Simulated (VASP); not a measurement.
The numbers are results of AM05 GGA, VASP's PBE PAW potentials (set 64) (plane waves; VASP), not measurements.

Input for VASP

**INCAR**
```
SYSTEM = Y
PREC = Accurate
ENCUT = 520
EDIFF = 1E-7
NELM = 100
ALGO = Normal
LREAL = .FALSE.
LASPH = .TRUE.
ISMEAR = 0
SIGMA = 0.05
GGA = AM
LMAXMIX = 4
LWAVE = .FALSE.
LCHARG = .FALSE.
LORBIT = 11
ICHARG = 11
```

POSCAR:
```
Y
1
    1.8064223780    -3.1288156064     0.0000000000
    1.8064223780     3.1288156064    -0.0000000000
   -0.0000000000    -0.0000000000     5.5712101290
Y
2
Direct
  0.3333330000   0.6666670000   0.2500000000
  0.6666670000   0.3333330000   0.7500000000
```

KPOINTS:
```
k-points along high-symmetry lines
10
Line-mode
Reciprocal
  0.000000   0.000000   0.000000 ! GAMMA
 -0.000000   0.500000   0.000000 ! M

 -0.000000   0.500000   0.000000 ! M
 -0.333333   0.666667   0.000000 ! K

 -0.333333   0.666667   0.000000 ! K
  0.000000   0.000000   0.000000 ! GAMMA

  0.000000   0.000000   0.000000 ! GAMMA
  0.000000   0.000000   0.500000 ! A

  0.000000   0.000000   0.500000 ! A
 -0.000000   0.500000   0.500000 ! L

 -0.000000   0.500000   0.500000 ! L
 -0.333333   0.666667   0.500000 ! H

 -0.333333   0.666667   0.500000 ! H
  0.000000   0.000000   0.500000 ! A

 -0.000000   0.500000   0.500000 ! L
 -0.000000   0.500000   0.000000 ! M

 -0.333333   0.666667   0.500000 ! H
 -0.333333   0.666667   0.000000 ! K
```

POTCAR, in this order: Y_sv (PBE.64 set). Program: vasp_std. Read from the step before: CHGCAR.

The resulting files:

OUTCAR:
```
 ion  position               nearest neighbor table
   1  0.333  0.667  0.250-   2 3.48   2 3.48   2 3.48   2 3.48   2 3.48   2 3.48
   2  0.667  0.333  0.750-   1 3.48   1 3.48   1 3.48   1 3.48   1 3.48   1 3.48
  LATTYP: Found a hexagonal cell.
 ALAT       =     3.6128449879
 C/A-ratio  =     1.5420562320
 Subroutine PRICEL returns:
 Original cell was already a primitive cell.
 Subroutine GETGRP returns: Found 24 space group operations
The static configuration has the point symmetry D_3d.
 The point group associated with its full space group is D_6h.
The dynamic configuration has the point symmetry D_3d.
 Subroutine INISYM returns: Found 24 space group operations
   k-points           NKPTS =     90   k-points in BZ     NKDIM =     90   number of bands    NBANDS=     15
   number of dos      NEDOS =    301   number of ions     NIONS =      2
   total plane-waves  NPLWV =  32928
   dimension x,y,z NGX =    28 NGY =   28 NGZ =   42
   dimension x,y,z NGXF=    56 NGYF=   56 NGZF=   84
   ions per type =               2
   PREC   = accura    normal or accurate (medium, high low for compatibility)
   ISTART =      0    job   : 0-new  1-cont  2-samecut
   ICHARG =     11    charge: 1-file 2-atom 10-const
   ISPIN  =      1    spin polarized calculation?
   LNONCOLLINEAR =      F non collinear calculations
   LSORBIT =      F    spin-orbit coupling
   INIWAV =      1    electr: 0-lowe 1-rand  2-diag
   ENCUT  =  520.0 eV  38.22 Ry    6.18 a.u.   6.72  6.72 10.36*2*pi/ulx,y,z
   NELM   =    100;   NELMIN=  2; NELMDL= -5     # of ELM steps
   EDIFF  = 0.1E-06   stopping-criterion for ELM
   LREAL  =      F    real-space projection
   NLSPLINE    = F    spline interpolate recip. space projectors
   LMAXMIX     =    4 max onsite mixed and CHGCAR
   VOSKOWN=      0    Vosko Wilk Nusair interpolation
   EDIFFG = 0.1E-05   stopping-criterion for IOM
   NSW    =      0    number of steps for IOM
   NBLOCK =      1;   KBLOCK =      1    inner block; outer block
   IBRION =     -1    ionic relax: 0-MD 1-quasi-New 2-CG
   NFREE  =      0    steps in history (QN), initial steepest desc. (CG)
   ISIF   =      2    stress and relaxation
   ISYM   =      2    0-nonsym 1-usesym 2-fastsym
   TEIN   =    0.0    initial temperature
   TEBEG  =    0.0;   TEEND  =   0.0 temperature during run
   SMASS  =  -3.00    Nose mass-parameter (am)
   PSTRESS=    0.0 pullay stress
   NELECT =      22.0000    total number of electrons
   EFERMI =   0.00;   METHOD = LEGACY
   ISMEAR =     0;   SIGMA  =   0.05  broadening in eV -4-tet -1-fermi 0-gaus
   IALGO  =     38    algorithm
   LDIAG  =      T    sub-space diagonalisation (order eigenvalues)
   IMIX   =      4    mixing-type and parameters
     AMIX     =   0.40;   BMIX     =  1.00
     AMIX_MAG =   1.60;   BMIX_MAG =  1.00
     AMIN     =   0.10
   GGA     = AM    functional components
   VOSKOWN =     0    Vosko Wilk Nusair interpolation
   LHFCALC =     F    Hartree Fock is set to
   LHFONE  =     F    Hartree Fock one center treatment
   AEXX    =    0.0000 exact exchange contribution
   IVDW    =     0    specifies the selected vdW correction
   LEPSILON=     F    determine dielectric tensor
   LRPA    =     F    only Hartree local field effects (RPA)
  energy-cutoff  :      520.00
  volume of cell :       62.98
      direct lattice vectors                 reciprocal lattice vectors
     1.806422378 -3.128815606  0.000000000     0.276790194 -0.159804879  0.000000000
     1.806422378  3.128815606  0.000000000     0.276790194  0.159804879  0.000000000
     0.000000000  0.000000000  5.571210129     0.000000000  0.000000000  0.179494217
 k-point     1 :   0.0000 0.0000 0.0000  plane waves:    1725
 k-point     2 :   0.0000 0.0556 0.0000  plane waves:    1713
 k-point     3 :   0.0000 0.1111 0.0000  plane waves:    1707
 k-point     4 :   0.0000 0.1667 0.0000  plane waves:    1701
 k-point     5 :   0.0000 0.2222 0.0000  plane waves:    1700
 k-point     6 :   0.0000 0.2778 0.0000  plane waves:    1696
 k-point     7 :   0.0000 0.3333 0.0000  plane waves:    1702
 k-point     8 :   0.0000 0.3889 0.0000  plane waves:    1688
...
```

File OSZICAR:
```
       N       E                     dE             d eps       ncg     rms          rms(c)
DAV:   1     0.899130146735E+02    0.89913E+02   -0.11888E+04  2700   0.140E+03
DAV:   2    -0.563082223261E+01   -0.95544E+02   -0.94378E+02  3358   0.291E+02
DAV:   3    -0.133031716881E+02   -0.76723E+01   -0.75827E+01  5136   0.491E+01
DAV:   4    -0.134729760216E+02   -0.16980E+00   -0.16953E+00  3072   0.828E+00
DAV:   5    -0.134785422169E+02   -0.55662E-02   -0.55657E-02  4155   0.105E+00
DAV:   6    -0.134785989055E+02   -0.56689E-04   -0.56689E-04  3247   0.106E-01
DAV:   7    -0.134786010669E+02   -0.21614E-05   -0.21613E-05  4263   0.157E-02
DAV:   8    -0.134786011189E+02   -0.52014E-07   -0.52182E-07  2800   0.218E-03
   1 F= -.13478601E+02 E0= -.13476085E+02  d E =-.503245E-02
```

OUTCAR:
```
 val. band max:        3.1493911526   @ k =  -0.2593   0.6296   0.5000

 cond. band min:       3.2101231319   @ k =   0.0000   0.3333   0.0000



 k-point     1 :       0.0000    0.0000    0.0000
  band No.  band energies     occupation
      1     -39.3825      2.00000
      2     -39.2879      2.00000
      3     -19.7581      2.00000
      4     -19.2092      2.00000
      5     -19.2092      2.00000
      6     -19.0977      2.00000
      7     -19.0977      2.00000
      8     -19.0462      2.00000
      9      -1.6466      2.00000
     10       1.2155      2.00000
     11       4.2438      0.00000
     12       4.8822      0.00000
     13       4.8822      0.00000
     14       5.3549      0.00000
     15       5.5568      0.00000

 k-point     2 :       0.0000    0.0556    0.0000
  band No.  band energies     occupation
      1     -39.3807      2.00000
      2     -39.2874      2.00000
      3     -19.7517      2.00000
      4     -19.2215      2.00000
      5     -19.2136      2.00000
      6     -19.1109      2.00000
      7     -19.0991      2.00000
      8     -19.0495      2.00000
      9      -1.5781      2.00000
     10       1.2790      2.00000
     11       4.1619      0.00000
     12       4.6897      0.00000
     13       4.9456      0.00000
     14       5.4712      0.00000
     15       5.5141      0.00000

 k-point     3 :       0.0000    0.1111    0.0000
  band No.  band energies     occupation
      1     -39.3754      2.00000
      2     -39.2859      2.00000
      3     -19.7329      2.00000
      4     -19.2571      2.00000
      5     -19.2261      2.00000
      6     -19.1483      2.00000
      7     -19.1033      2.00000
      8     -19.0592      2.00000
      9      -1.3770      2.00000
     10       1.4605      2.00000
     11       3.9369      0.00000
     12       4.3309      0.00000
     13       5.1345      0.00000
     14       5.2748      0.00000
     15       5.6454      0.00000

...
```

The density is held fixed in this step, so its total energy and stress have no physical meaning.

The crystal is the element Y in the hcp structure. It was relaxed first. It is a metal: the "val. band max" and "cond. band min" in the log only sort the sampled levels by their filling and don't bound a band gap.
